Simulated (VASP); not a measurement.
A convergence study with VASP on ZnSe (zinc blende): one setting is varied, all else stays as given below, so the limit is that of these other settings.

```yaml
crystal:
  lattice:
    - [0.00000, 2.83500, 2.83500]
    - [2.83500, 0.00000, 2.83500]
    - [2.83500, 2.83500, 0.00000]
  atoms:
    - { symbol: Zn, position: [0.00000, 0.00000, 0.00000] }
    - { symbol: Se, position: [0.25000, 0.25000, 0.25000] }
```

Method: PBEsol GGA, VASP's PBE PAW potentials (set 64) (plane waves; VASP 6.6.1). The tightest run used: 550 eV cut-off, 13×13×13 Monkhorst-Pack mesh, Gaussian smearing of 0.050 eV, potentials Zn Se.

Problem. The settings run are 1×1×1 mesh; 2×2×2 mesh; 3×3×3 mesh; 4×4×4 mesh; 5×5×5 mesh; 6×6×6 mesh; 7×7×7 mesh; 8×8×8 mesh; 9×9×9 mesh; 10×10×10 mesh; 11×11×11 mesh; 12×12×12 mesh; 13×13×13 mesh. From which on does the energy per atom stay within 0.01 eV/atom of the tightest run?

Solution. From 6×6×6 mesh on: it is off by 0.0000 there and by no more than 0.01 in any finer run, while 5×5×5 mesh is off by 0.0103.
```csv
setting,E (eV/atom),pressure (GPa),irreducible k-points,difference judged (eV/atom)
1×1×1 mesh,3.4839,46.27,1,6.8699
2×2×2 mesh,-3.3538,-0.56,2,0.0322
3×3×3 mesh,-3.2384,0.40,4,0.1477
4×4×4 mesh,-3.3858,-0.96,10,0.0002
5×5×5 mesh,-3.3757,-0.87,10,0.0103
6×6×6 mesh,-3.3860,-0.96,28,0.0000
7×7×7 mesh,-3.3848,-0.96,20,0.0012
8×8×8 mesh,-3.3860,-0.96,60,0.0000
9×9×9 mesh,-3.3858,-0.96,35,0.0002
10×10×10 mesh,-3.3860,-0.96,110,0.0000
11×11×11 mesh,-3.3860,-0.96,56,0.0000
12×12×12 mesh,-3.3860,-0.96,182,0.0000
13×13×13 mesh,-3.3860,-0.96,84,0.0000
```

The compound is ZnSe in the zinc blende structure. The cell was not relaxed at this level.
